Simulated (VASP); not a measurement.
```
ErN
1.0
    0.00000     2.40880     2.40880
    2.40880     0.00000     2.40880
    2.40880     2.40880     0.00000
Er N
1 1
Direct
  0.00000   0.00000   0.00000
  0.50000   0.50000   0.50000
```

The base run (VASP): PBE GGA, plane waves, VASP's PBE PAW potentials (set 64). Numerical set-up: 520 eV cut-off, 9×9×9 Γ-centred mesh, Gaussian smearing of 0.050 eV, potentials Er_3 N.

The 4f electrons are frozen in the core of the lanthanide potential, so 4f levels, which can set the real gap, and their magnetism are missing.

One setting is varied; ΔE counts from the base run. The base run took about 30 core-seconds. Costs are core time on shared hosts, one run each; read them as rough ratios.

Pressures at a finite cut-off, here 520 eV, hold a Pulay part, which this task's highest cut-off puts under 0.2 GPa.

| setting | cost over the base run | electronic steps | bands | ΔE (meV/atom) | pressure (GPa) |
|---|---|---|---|---|---|
| NBANDS = 8 | within a factor of 2 | 12 | 8 | 0.0 | 2.92 |
| NBANDS = 9 | within a factor of 2 | 12 | 9 | 0.0 | 2.90 |
| base run | reference | 12 | 11 | 0.0 | 2.91 |
| NBANDS = 15 | within a factor of 2 | 12 | 15 | 0.0 | 2.92 |
| NBANDS = 22 | within a factor of 2 | 12 | 22 | 0.0 | 2.92 |

Left out are runs that failed, have no time on record or changed the cell.

The structure comes from a computed database's ErN entry (Fm-3m); how it stands against other phases isn't given here. The cell was not relaxed at this level.
